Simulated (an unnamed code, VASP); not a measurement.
**NiSO in VASP and in the unnamed code**

File INCAR:

```
PREC = Accurate
ENCUT = 520
EDIFF = 1E-7
ISMEAR = 0
SIGMA = 0.01
LREAL = F
LASPH = T
NELM = 100
ALGO = Normal
ISIF = 2
LWAVE = F
LCHARG = T
LDIPOL = T
IDIPOL = 3
DIPOL = 0.5 0.5 0.309
GGA = PE
LELF = T
LVHAR = T
LVACPOTAV = T
NBANDS = 18
```

File KPOINTS:

```
regular mesh
0
Gamma
  12 12 1
```

Contents of POSCAR:

```
NiSO
1.0
    3.4144144047      0.0000000000      0.0000000000
   -1.7072072024      2.9569696135      0.0000000000
    0.0000000000      0.0000000000     29.0965856008
Ni O S
1 1 1
Direct
    0.3333333333      0.6666666667      0.3093977121
    0.6666666667      0.3333333333      0.3383742404
    0.6666666667      0.3333333333      0.2801719777
```

Input for the unnamed code:

```yaml
crystal:
  lattice:
    - [3.4144144047, 0.0, 0.0]
    - [-1.7072072024, 2.9569696135, 0.0]
    - [0.0, 0.0, 29.0965856008]
  atoms:
    - { symbol: Ni, position: [0.3333333333, 0.6666666667, 0.3093977121] }
    - { symbol: O, position: [0.6666666667, 0.3333333333, 0.3383742404] }
    - { symbol: S, position: [0.6666666667, 0.3333333333, 0.2801719777] }
  periodic: [true, true, false]
kpoints:
  mp_grid: { grid: [12, 12, 1] }
  band_path:
    path:
      - [0.0, 0.0, 0.0]
      - [0.5, 0.0, 0.0]
      - [0.3333333333, 0.3333333333, 0.0]
      - [-0.067708, 0.026042, 0.0]
      - [0.1, 0.0, 0.0]
    npoints: 1
hamiltonian:
  xc: pbe
scf:
  occupations: { method: fixed }
  n_extra_bands: 4
output:
  forces: true
  stress: true
  eigenvalues: true
```

Alike in both runs: task single point; functional PBE; k mesh 12 × 12 × 1; no spin polarisation.

```csv
,VASP,unnamed code
version,VASP 6.6.1,unnamed code
potentials or method,"VASP PAW PBE potentials, release 64 (Ni, O, S)","plane waves, PAW"
plane-wave cutoff (eV),520,420
occupations,"gaussian, width 0.01 eV",fixed
valence electrons in the cell,22,30
```

|  | VASP | unnamed code | unnamed code less VASP |
| --- | --- | --- | --- |
| gap on the k mesh at the Fermi level (eV) | 0.41 | 0.43 | +0.021 |
| rms of the force components (eV/Å) | 0.179 | 0.212 | +0.0331 |

Atom by atom the forces differ by 0.034 eV/Å (rms over components). The two sets of potentials don't hold the same shells in valence.

Spin polarisation is off, so any magnetic state and its effect on volume and gap are missing.

Cost of the runs:

|  | VASP | unnamed code |
| --- | --- | --- |
| wall time | not given | 6.2 s |
| run on | 1 core | 2 threads |
| processor | Intel Xeon 6975P-C (Granite Rapids) | Arm Neoverse V2 |
| launch command | `mpirun -np 1 vasp_std > vasp.out` | `dft run input.yaml --threads 2 --pin off --max-ram 2764MiB --backend cpu --events-out ev --progress --plain --runs-dir out` |

Each run was timed once on a host shared with other jobs, which can slow it. A time includes anything else that the run computed. The unnamed code was a development build. These times show the scale of the cost.
